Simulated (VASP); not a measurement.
Data:

```
Ni2YbP2
1.0
   -1.91820     1.91820     4.55658
    1.91820    -1.91820     4.55658
    1.91820     1.91820    -4.55658
Yb Ni P
1 2 2
Direct
  0.00000   0.00000   0.00000
  0.25000   0.75000   0.50000
  0.75000   0.25000   0.50000
  0.37735   0.37735   0.00000
  0.62265   0.62265   0.00000
```

Method: PBEsol GGA, VASP's PBE PAW potentials (set 64) (plane waves; VASP). Settings: 400 eV cut-off, 13×13×13 Γ-centred mesh, tetrahedra with Blöchl corrections, potentials Yb_2 Ni P.

The Yb potential holds Yb divalent, with a filled 4f shell frozen in the core, so the 4f levels are missing from the density of states, and any mixed or trivalent state of Yb is ruled out from the start.

**Question.** Tabulate the total density of states (states/eV per cell) against energy (eV; zero at the valence-band maximum or, without a gap, the Fermi level).

**Answer.** 
| E (eV) | DOS (states/eV) |
|---|---|
| -9.96 | 1.43 |
| -9.42 | 0.00 |
| -8.88 | 0.00 |
| -8.24 | 0.00 |
| -7.70 | 0.00 |
| -7.16 | 0.98 |
| -6.62 | 1.86 |
| -6.08 | 2.66 |
| -5.54 | 2.15 |
| -5.00 | 2.31 |
| -4.36 | 3.67 |
| -3.82 | 3.50 |
| -3.28 | 7.21 |
| -2.74 | 8.03 |
| -2.20 | 9.57 |
| -1.56 | 6.04 |
| -1.02 | 2.17 |
| -0.48 | 5.42 |
| 0.06 | 2.00 |
| 0.60 | 1.21 |
| 1.14 | 0.91 |
| 1.68 | 2.17 |
| 2.32 | 1.19 |
| 2.86 | 1.27 |
| 3.40 | 1.78 |
Within 2 eV below the Fermi level the largest weight inside VASP's projection spheres is Ni d.

The structure comes from a computed database's Ni2YbP2 entry (I4/mmm); how it stands against other phases isn't given here. It was relaxed first. The run is not spin-polarised, so no magnetic state was tried.
